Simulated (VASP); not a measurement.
```yaml
crystal:
  lattice:
    - [0.00000, 2.16240, 2.16240]
    - [2.16240, 0.00000, 2.16240]
    - [2.16240, 2.16240, 0.00000]
  atoms:
    - { symbol: Ti, position: [0.00000, 0.00000, 0.00000] }
    - { symbol: N, position: [0.50000, 0.50000, 0.50000] }
```

The base run (VASP): PBE GGA, plane waves, VASP's PBE PAW potentials (set 64). Settings: 520 eV cut-off, 13×13×13 Γ-centred mesh, first-order Methfessel-Paxton smearing of 0.10 eV, potentials Ti_sv N.

One setting is varied; ΔE counts from the base run. The base run took about 30 core-seconds. Costs are core time on shared hosts, one run each; read them as rough ratios.

Pressures at a finite cut-off, here 520 eV, hold a Pulay part, which wasn't tested here.

```
setting         cost over the base run  electronic steps  ΔE (meV/atom)  pressure (GPa)
--------------  ----------------------  ----------------  -------------  --------------
base run                     reference                15            0.0          -13.11
SYMPREC = 1E-3    within a factor of 2                15            0.0          -13.11
ISYM = 1          within a factor of 2                15            0.0          -13.11
ISYM = 0                about 10 times                15            0.0          -13.11
```

Left out are runs that failed, have no time on record or changed the cell.

The compound is TiN in the rock salt structure. The cell was not relaxed at this level.
